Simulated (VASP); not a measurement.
# DyBPd3 (P1) in VASP: further runs

DyBPd3 is run at these levels: PBE; tasks: single point.

Program: VASP 6.6.1. These are calculated values, not measurements. Logs are shortened: lines on timing, memory, paths and dates and some standing lists are left out, and cuts for length are marked.

**1. The cell of the first run**

The typed cell holds 5 atoms: a = 4.171 Å, b = 4.186 Å, c = 4.151 Å, α = 90.70°, β = 90.11°, γ = 89.90°.

**2. Single point, PBE, collinear spin, ferromagnetic start**

POSCAR reads:

```
DyBPd3
1.0
    4.1708660000      0.0035810000     -0.0040540000
    0.0035810000      4.1856040000     -0.0253070000
   -0.0040540000     -0.0253070000      4.1511230000
Dy Pd B
1 3 1
Direct
    0.9739980000      0.0228540000      0.9951280000
    0.9881440000      0.5267530000      0.4830290000
    0.5318650000      0.0095860000      0.5211690000
    0.4832830000      0.4506770000      0.9741940000
    0.5249430000      0.5316250000      0.4911890000
```

INCAR.step1 reads:

```
SYSTEM = DyBPd3
PREC = Accurate
ENCUT = 520
EDIFF = 1E-7
ISMEAR = -1
SIGMA = 0.0665
LREAL = .FALSE.
LASPH = .TRUE.
NELM = 150
ALGO = Normal
ISIF = 2
LWAVE = .FALSE.
LCHARG = .TRUE.
ISPIN = 2
MAGMOM = 5.09 0 0 0.01 0
LMAXMIX = 6
GGA = PE
NBANDS = 38
```

KPOINTS.step1 reads:

```
Automatic mesh
0
Gamma
  4 4 4
  0.5 0.5 0.5
```

INCAR.step2 reads:

```
SYSTEM = DyBPd3
PREC = Accurate
ENCUT = 520
EDIFF = 1E-7
ISMEAR = -5
SIGMA = 0.0665
LREAL = .FALSE.
LASPH = .TRUE.
NELM = 150
ALGO = Normal
ISIF = 2
LWAVE = .FALSE.
LCHARG = .FALSE.
ISPIN = 2
MAGMOM = 5.09 0 0 0.01 0
LORBIT = 10
LMAXMIX = 6
GGA = PE
NEDOS = 1001
ICHARG = 11
```

KPOINTS.step2 reads:

```
Automatic mesh
0
G
  6 6 6
  0 0 0
```

Potentials or basis: VASP PAW PBE potentials, release 64 (Dy, Pd, B).

The run is started by

```bash
$ cat potpaw_PBE.64/Dy/POTCAR potpaw_PBE.64/Pd/POTCAR potpaw_PBE.64/B/POTCAR > POTCAR
$ cp INCAR.step1 INCAR
$ cp KPOINTS.step1 KPOINTS
$ mpirun -np 1 vasp_std > vasp.out
$ cp INCAR.step2 INCAR
$ cp KPOINTS.step2 KPOINTS
$ mpirun -np 1 vasp_std > vasp.out
```

OUTCAR:

```text
SYSTEM = DyBPd3
   PREC = Accurate
   ENCUT = 520
   EDIFF = 1E-7
   ISMEAR = -5
   LREAL = .FALSE.
   LASPH = .TRUE.
   NELM = 150
   ISIF = 2
   ISPIN = 2
   LORBIT = 10
   GGA = PE
   ICHARG = 11

 ion  position               nearest neighbor table
   1  0.974  0.023  0.995-   3 2.69   4 2.72   4 2.78   3 2.86   2 2.91   2 2.92   2 2.95   2 3.01
                             3 3.05   4 3.15   3 3.19   4 3.20
   2  0.988  0.527  0.483-   5 1.93   5 2.24   3 2.78   3 2.89   1 2.91   1 2.92   4 2.92   1 2.95
                             4 2.95   4 2.97   4 2.99   1 3.01   3 3.04   3 3.14
   3  0.532  0.010  0.521-   5 2.00   5 2.19   4 2.63   1 2.69   2 2.78   1 2.86   2 2.89   4 2.95
                             4 3.03   2 3.04   1 3.05   2 3.14   1 3.19   4 3.25
   4  0.483  0.451  0.974-   5 2.05   5 2.18   3 2.63   1 2.72   1 2.78   2 2.92   3 2.95   2 2.95
                             2 2.97   2 2.99   3 3.03   1 3.15   1 3.20   3 3.25
   5  0.525  0.532  0.491-   2 1.93   3 2.00   4 2.05   4 2.18   3 2.19   2 2.24

  LATTYP: Found a triclinic cell.
 ALAT       =     4.1512021199
 B/A-ratio  =     1.4114507729
 C/A-ratio  =     1.0047377572
 COS(alpha) =     0.0001555303
 COS(beta)  =     0.0019537790
 COS(gamma) =     0.6998162164

  Lattice vectors:

 A1 = (  -0.0040540000,  -0.0253070000,   4.1511230000)
 A2 = (  -0.0004730000,   4.1602970000,   4.1258160000)
 A3 = (  -4.1708660000,  -0.0035810000,   0.0040540000)

Analysis of symmetry for initial positions (statically):
=====================================================================
 Subroutine PRICEL returns:
 Original cell was already a primitive cell.

 Routine SETGRP: Setting up the symmetry group for a
 triclinic supercell.

 Subroutine GETGRP returns: Found  1 space group operations
 (whereof  1 operations were pure point group operations)
 out of a pool of  2 trial point group operations.

The static configuration has the point symmetry C_1 .

Analysis of symmetry for dynamics (positions and initial velocities):
=====================================================================
 Subroutine PRICEL returns:
 Original cell was already a primitive cell.

 Routine SETGRP: Setting up the symmetry group for a
 triclinic supercell.

 Subroutine GETGRP returns: Found  1 space group operations
 (whereof  1 operations were pure point group operations)
 out of a pool of  2 trial point group operations.

The dynamic configuration has the point symmetry C_1 .

Analysis of structural, dynamic, and magnetic symmetry:
=====================================================================
 Subroutine PRICEL returns:
 Original cell was already a primitive cell.

 Routine SETGRP: Setting up the symmetry group for a
 triclinic supercell.

 Subroutine GETGRP returns: Found  1 space group operations
 (whereof  1 operations were pure point group operations)
 out of a pool of  2 trial point group operations.

The overall configuration has the point symmetry C_1 .

 Subroutine INISYM returns: Found  1 space group operations
 (whereof  1 operations are pure point group operations),
 and found     1 'primitive' translations

----------------------------------------------------------------------------------------

                                     Primitive cell

  volume of cell :      72.4658

  direct lattice vectors                    reciprocal lattice vectors
     4.170866000  0.003581000 -0.004054000     0.239758763 -0.000203718  0.000232907
     0.003581000  4.185604000 -0.025307000    -0.000203718  0.238923125  0.001456377
    -0.004054000 -0.025307000  4.151123000     0.000232907  0.001456377  0.240907774

  length of vectors
     4.170869507  4.185682037  4.151202120     0.239758963  0.238927650  0.240912289

  position of ions in fractional coordinates (direct lattice)
     0.973998000  0.022854000  0.995128000
     0.988144000  0.526753000  0.483029000
     0.531865000  0.009586000  0.521169000
     0.483283000  0.450677000  0.974194000
     0.524943000  0.531625000  0.491189000

  ion indices of the primitive-cell ions
   primitive index   ion index
                 1           1
                 2           2
                 3           3
                 4           4
                 5           5

----------------------------------------------------------------------------------------

 KPOINTS: Automatic mesh

Automatic generation of k-mesh.
 Grid dimensions read from file:
 generate k-points for:    6    6    6

 Generating k-lattice:

  Cartesian coordinates                     Fractional coordinates (reciprocal lattice)
     0.039959794 -0.000033953  0.000038818     0.166666667 -0.000000000  0.000000000
    -0.000033953  0.039820521  0.000242730    -0.000000000  0.166666667 -0.000000000
     0.000038818  0.000242730  0.040151296    -0.000000000 -0.000000000  0.166666667

  Length of vectors
     0.039959827  0.039821275  0.040152048

  Shift w.r.t. Gamma in fractional coordinates (k-lattice)
     0.000000000  0.000000000  0.000000000

 TETIRR: Found    648 inequivalent tetrahedra from     1296

 Subroutine IBZKPT returns following result:
 ===========================================

 Found    112 irreducible k-points:

 Following reciprocal coordinates:
            Coordinates               Weight
  0.000000  0.000000  0.000000      1.000000
  0.166667  0.000000  0.000000      2.000000
  0.333333  0.000000 -0.000000      2.000000
  0.500000 -0.000000 -0.000000      1.000000
  0.000000  0.166667  0.000000      2.000000
  0.166667  0.166667  0.000000      2.000000
[... 16 lines left out ...]
  0.333333  0.000000  0.166667      2.000000
  0.500000  0.000000  0.166667      2.000000
 [... further k-points ...]
   k-points           NKPTS =    112   k-points in BZ     NKDIM =    112   number of bands    NBANDS=     34
   number of dos      NEDOS =   1001   number of ions     NIONS =      5
   total plane-waves  NPLWV =  32768
   dimension x,y,z NGX =    32 NGY =   32 NGZ =   32
   dimension x,y,z NGXF=    64 NGYF=   64 NGZF=   64
   ions per type =               1   3   1
   NGX,Y,Z   is equivalent  to a cutoff of  12.75, 12.71, 12.82 a.u.
   NGXF,Y,Z  is equivalent  to a cutoff of  25.51, 25.42, 25.63 a.u.
 SYSTEM =  DyBPd3
   PREC   = accura    normal or accurate (medium, high low for compatibility)
   ISTART =      0    job   : 0-new  1-cont  2-samecut
   ICHARG =     11    charge: 1-file 2-atom 10-const
   ISPIN  =      2    spin polarized calculation?
   LNONCOLLINEAR =      F non collinear calculations
   LSORBIT =      F    spin-orbit coupling
   LASPH  =      T    aspherical Exc in radial PAW
   ENCUT  =  520.0 eV  38.22 Ry    6.18 a.u.   7.76  7.78  7.72*2*pi/ulx,y,z
   NELM   =    150;   NELMIN=  2; NELMDL=  0     # of ELM steps
   EDIFF  = 0.1E-06   stopping-criterion for ELM
   LREAL  =      F    real-space projection
   EDIFFG = 0.1E-05   stopping-criterion for IOM
   NSW    =      0    number of steps for IOM
   IBRION =     -1    ionic relax: 0-MD 1-quasi-New 2-CG
   NFREE  =      0    steps in history (QN), initial steepest desc. (CG)
   ISIF   =      2    stress and relaxation
   ISYM   =      2    0-nonsym 1-usesym 2-fastsym
   POTIM  = 0.5000    time-step for ionic-motion
   TEBEG  =    0.0;   TEEND  =   0.0 temperature during run
   PSTRESS=    0.0 pullay stress
   NELECT =      53.0000    total number of electrons
   NUPDOWN=      -1.0000    fix difference up-down
   EMIN   =  10.00;   EMAX   =-10.00  energy-range for DOS
   EFERMI =   0.00;   METHOD = LEGACY
   ISMEAR =    -5;   SIGMA  =   0.07  broadening in eV -4-tet -1-fermi 0-gaus
   EFERMI_NEDOS =   21; number of points for ismear=-14 and -15
   IALGO  =     38    algorithm
   IMIX   =      4    mixing-type and parameters
     AMIX     =   0.40;   BMIX     =  1.00
     AMIX_MAG =   1.60;   BMIX_MAG =  1.00
  volume/ion in A,a.u.               =      14.49        97.80
  Fermi-wavevector in a.u.,A,eV,Ry     =   1.474990  2.787327 29.600769  2.175595
  Thomas-Fermi vector in A             =   2.589694
   LORBIT       =     10    0 simple, 1 ext, 2 COOP (PROOUT), +10 PAW based schemes
   GGA     = PE    functional components
   LHFCALC =     F    Hartree Fock is set to
   AEXX    =    0.0000 exact exchange contribution
   IVDW    =     0    specifies the selected vdW correction
   LEPSILON=     F    determine dielectric tensor
   LRPA    =     F    only Hartree local field effects (RPA)
 spin polarized calculation
 Fermi weights with tetrahedron method with Bloechl corrections
  energy-cutoff  :      520.00
  volume of cell :       72.47
 maximum number of plane-waves:      1974

 number of electron      52.9999998 magnetization       4.6895307

 Free energy of the ion-electron system (eV)
  ---------------------------------------------------
  ext. energy  EPLUGINS =         0.00000000
  ---------------------------------------------------
  free energy    TOTEN  =       -32.19851660 eV

  energy without entropy =      -32.19851660  energy(sigma->0) =      -32.19851660

 E-fermi :   8.9421     XC(G=0): -12.6918

 val. band max:        9.0847573180   @ k =   0.5000   0.5000   0.5000
 cond. band min:       8.6189558131   @ k =  -0.0000   0.5000   0.5000
 fundamental gap:     -0.4658015049
 Fermi energy:         8.9421366308

 spin component 1

 k-point     1 :       0.0000    0.0000    0.0000
  band No.  band energies     occupation
      1     -37.9491      1.00000
      2     -13.8746      1.00000
      3     -13.8386      1.00000
      4     -13.8222      1.00000
      5      -2.0322      1.00000
      6       2.4770      1.00000
[... 26 lines left out ...]
     33      14.1579      0.00000
     34      14.2631      0.00000

 k-point     2 :       0.1667    0.0000    0.0000
  band No.  band energies     occupation
      1     -37.9482      1.00000
      2     -13.9009      1.00000
      3     -13.8404      1.00000
      4     -13.8277      1.00000
      5      -1.8252      1.00000
      6       2.7143      1.00000
[... 26 lines left out ...]
     33      13.4039      0.00000
     34      13.5229      0.00000
[... 775 lines left out ...]
     33      12.6110      0.00000
     34      13.0706      0.00000

 k-point    24 :       0.5000    0.0000    0.1667
  band No.  band energies     occupation
      1     -37.9451      1.00000
      2     -13.9784      1.00000
      3     -13.8657      1.00000
      4     -13.8416      1.00000
      5      -0.7815      1.00000
      6       2.3978      1.00000
[... 26 lines left out ...]
     33      12.6009      0.00000
     34      13.0482      0.00000

 [... further k-points ...]

 spin component 2

 k-point     1 :       0.0000    0.0000    0.0000
  band No.  band energies     occupation
      1     -35.8852      1.00000
      2     -12.4289      1.00000
      3     -12.3931      1.00000
      4     -12.3743      1.00000
      5      -2.0270      1.00000
      6       2.5732      1.00000
[... 26 lines left out ...]
     33      14.5627      0.00000
     34      14.8033      0.00000

 k-point     2 :       0.1667    0.0000    0.0000
  band No.  band energies     occupation
      1     -35.8842      1.00000
      2     -12.4624      1.00000
      3     -12.3953      1.00000
      4     -12.3811      1.00000
      5      -1.8193      1.00000
      6       2.8125      1.00000
[... 26 lines left out ...]
     33      13.8069      0.00000
     34      13.9998      0.00000
[... 775 lines left out ...]
     33      12.9394      0.00000
     34      13.2813      0.00000

 k-point    24 :       0.5000    0.0000    0.1667
  band No.  band energies     occupation
      1     -35.8803      1.00000
      2     -12.5596      1.00000
      3     -12.4263      1.00000
      4     -12.3992      1.00000
      5      -0.7758      1.00000
      6       2.4067      1.00000
[... 26 lines left out ...]
     33      12.8874      0.00000
     34      13.5265      0.00000

 [... further k-points ...]
[... 5 lines left out ...]
  --------------------------------------------------------------------------------------
  -------------------------------------------------------------------------------------
  Total       11.6600153     11.2198411     10.3963938      0.0201278      0.8329066      0.1081326
  in kB      257.7961713    248.0641750    229.8582327      0.4450145     18.4150820      2.3907482
  external PRESSURE =     245.2395264 kB  Pullay stress =       0.0000000 kB

 VOLUME and BASIS-vectors are now :
 -----------------------------------------------------------------------------
  energy-cutoff  :      520.00
  volume of cell :       72.47
      direct lattice vectors                 reciprocal lattice vectors
     4.170866000  0.003581000 -0.004054000     0.239758763 -0.000203718  0.000232907
     0.003581000  4.185604000 -0.025307000    -0.000203718  0.238923125  0.001456377
    -0.004054000 -0.025307000  4.151123000     0.000232907  0.001456377  0.240907774

 POSITION                                       TOTAL-FORCE (eV/Angst)
 -----------------------------------------------------------------------------------
      4.05846      0.07396      4.12637         1.171335     -1.023978      0.405523
      4.12134      2.19609      1.98778         2.532691     -0.290980      0.066157
      2.21626      0.02884      2.16104        -1.237665      0.526548     -1.135779
      2.01337      1.86343      4.03063        -0.493961      1.447383      1.448332
      2.18938      2.21462      2.02340        -1.972401     -0.658973     -0.784234
 -----------------------------------------------------------------------------------
    total drift:                                0.003814     -0.014248      0.004445

  FREE ENERGIE OF THE ION-ELECTRON SYSTEM (eV)
  ---------------------------------------------------
  free  energy   TOTEN  =       -32.1985166010 eV

  energy  without entropy=      -32.1985166010  energy(sigma->0) =      -32.19851660

 total charge

# of ion       s       p       d       f       tot
--------------------------------------------------
    1        2.138   5.914   0.551   9.299  17.901
    2        0.596   0.612   8.628   0.000   9.836
    3        0.605   0.619   8.633   0.000   9.857
    4        0.589   0.592   8.637   0.000   9.818
    5        0.738   1.155   0.000   0.000   1.893
--------------------------------------------------
tot          4.666   8.892  26.449   9.299  49.306

 magnetization (x)

# of ion       s       p       d       f       tot
--------------------------------------------------
    1        0.008  -0.045   0.037   4.594   4.594
    2        0.005   0.011   0.022   0.000   0.038
    3        0.006   0.012   0.021   0.000   0.038
    4        0.004   0.010   0.024   0.000   0.039
    5        0.001   0.012   0.000   0.000   0.013
--------------------------------------------------
tot          0.025   0.000   0.104   4.594   4.723
```

Run time: 15 min. Hardware: 1 thread of AMD EPYC 9R45 (Zen 5), shared host; peak memory 0.51 GiB.

Results:

```
Net moment                                            : 4.69 μB per cell
Site moments                                          : Dy +4.59; Pd +0.04; B +0.01 μB
Valence electrons inside the program's atomic spheres : Dy 17.90; Pd 9.84, 9.86, 9.82; B 1.89
```

Levels at points of the mesh, in eV from the Fermi level:
Spin up:
```csv
k point,band 25,band 26,band 27,band 28,band 29,band 30,band 31,band 32,band 33,band 34
"(0.00, 0.00, 0.00)",-2.05,-1.99,-1.86,-1.22,-1.07,-0.57,2.21,2.42,5.22,5.32
"(0.50, 0.00, 0.00)",-2.47,-2.41,-2.39,-1.95,0.52,0.66,2.00,3.31,3.65,4.04
"(0.00, 0.50, 0.00)",-2.50,-2.48,-2.42,-1.88,0.47,0.64,1.88,3.10,3.37,3.94
"(0.50, 0.50, 0.00)",-2.58,-2.54,-2.27,-1.68,-0.41,-0.25,2.03,2.34,3.05,3.35
"(0.00, 0.00, 0.50)",-2.45,-2.44,-2.40,-1.93,-0.02,0.45,1.81,2.87,3.20,4.40
"(0.50, 0.00, 0.50)",-2.61,-2.56,-2.33,-1.55,-0.38,-0.27,1.62,2.47,2.60,3.78
"(0.00, 0.50, 0.50)",-2.63,-2.57,-2.27,-1.59,-0.65,-0.32,1.96,2.44,2.62,3.44
"(0.50, 0.50, 0.50)",-2.15,-2.03,-1.97,0.14,0.36,0.53,0.77,0.89,1.03,5.12
```
Spin down:
```
           k point  band 20  band 21  band 22  band 23  band 24  band 25  band 26  band 27  band 28  band 29
(0.00, 0.00, 0.00)    -1.87    -1.28    -1.17    -0.70    -0.13    -0.11    -0.09     0.94     0.98     1.01
(0.50, 0.00, 0.00)    -2.57    -1.94    -0.07    -0.06    -0.03     0.60     0.72     0.94     0.96     1.00
(0.00, 0.50, 0.00)    -2.71    -1.89    -0.09    -0.08    -0.04     0.54     0.71     0.92     0.93     1.01
(0.50, 0.50, 0.00)    -2.75    -1.54    -0.51    -0.35     0.05     0.07     0.10     0.92     0.95     1.00
(0.00, 0.00, 0.50)    -2.71    -1.93    -0.16    -0.06    -0.03     0.11     0.53     0.94     0.95     0.98
(0.50, 0.00, 0.50)    -2.86    -1.45    -0.51    -0.38     0.06     0.09     0.11     0.94     0.95     0.99
(0.00, 0.50, 0.50)    -2.76    -1.44    -0.72    -0.42     0.02     0.04     0.07     0.91     0.95     0.99
(0.50, 0.50, 0.50)    -2.01    -0.12    -0.09    -0.08     0.25     0.44     0.59     0.70     0.74     0.77
```

Caveat: the k points lie up to 0.38 Å⁻¹ apart; the magnetic or orbital state may not be the lowest; spin-orbit coupling is left out, which moves the levels of the heavy elements; semilocal functionals describe open f shells poorly, which spoils levels, moments and volumes. The state reached can hang on the start; a lower one may exist.

**3. Single point, PBE**

POSCAR is that of step 2.

INCAR.step1 reads:

```
SYSTEM = DyBPd3
PREC = Accurate
ENCUT = 520
EDIFF = 1E-7
ISMEAR = -1
SIGMA = 0.0665
LREAL = .False.
LASPH = .True.
NELM = 100
ALGO = Normal
ISIF = 2
LWAVE = .False.
LCHARG = .True.
LMAXMIX = 6
GGA = PE
NBANDS = 34
```

KPOINTS.step1 is that of step 2.

INCAR.step2 reads:

```
SYSTEM = DyBPd3
PREC = Accurate
ENCUT = 520
EDIFF = 1E-7
ISMEAR = -5
SIGMA = 0.0665
LREAL = .False.
LASPH = .True.
NELM = 100
ALGO = Normal
ISIF = 2
LWAVE = .False.
LCHARG = .False.
LMAXMIX = 6
GGA = PE
LORBIT = 11
NEDOS = 1001
ICHARG = 11
```

KPOINTS.step2 reads:

```
Automatic mesh
0
Gamma
  6 6 6
  0 0 0
```

Potentials or basis: VASP PAW PBE potentials, release 64 (Dy, Pd, B).

The run is started by

```bash
$ cat potpaw_PBE.64/Dy/POTCAR potpaw_PBE.64/Pd/POTCAR potpaw_PBE.64/B/POTCAR > POTCAR
$ cp INCAR.step1 INCAR
$ cp KPOINTS.step1 KPOINTS
$ mpirun -np 1 vasp_std > vasp.out
$ cp INCAR.step2 INCAR
$ cp KPOINTS.step2 KPOINTS
$ mpirun -np 1 vasp_std > vasp.out
```

It took 3.4 min on 1 thread of AMD EPYC 9R45 (Zen 5), shared host; peak memory 0.35 GiB.

The run converged. Its results:

| Quantity | Value |
| --- | --- |
| Valence electrons inside the program's atomic spheres | Dy 18.07; Pd 9.80, 9.82, 9.79; B 1.88 |

Levels at points of the mesh, in eV from the Fermi level:
```tsv
k point	band 22	band 23	band 24	band 25	band 26	band 27	band 28	band 29	band 30	band 31
(0.00, 0.00, 0.00)	-1.16	-0.75	-0.13	-0.12	-0.10	-0.03	0.03	0.08	0.17	2.69
(0.50, 0.00, 0.00)	-0.07	-0.04	-0.04	-0.01	0.00	0.01	0.03	0.69	0.84	2.45
(0.00, 0.50, 0.00)	-0.09	-0.06	-0.05	-0.01	0.00	0.01	0.02	0.63	0.82	2.32
(0.50, 0.50, 0.00)	-0.46	-0.31	-0.03	-0.01	-0.01	0.01	0.10	0.12	0.14	2.37
(0.00, 0.00, 0.50)	-0.14	-0.07	-0.05	-0.01	0.01	0.02	0.03	0.17	0.61	2.25
(0.50, 0.00, 0.50)	-0.46	-0.34	-0.02	-0.01	0.00	0.01	0.11	0.14	0.15	1.76
(0.00, 0.50, 0.50)	-0.67	-0.39	-0.04	-0.02	-0.02	0.00	0.05	0.10	0.11	2.12
(0.50, 0.50, 0.50)	-0.11	-0.10	-0.06	-0.05	-0.05	-0.04	0.35	0.55	0.72	1.09
```

Caveat: the k points lie up to 0.38 Å⁻¹ apart; spin-orbit coupling is left out, which moves the levels of the heavy elements; semilocal functionals describe open f shells poorly, which spoils levels, moments and volumes. Spin polarisation is off, so any magnetic state and its effect on volume and gap are missing.
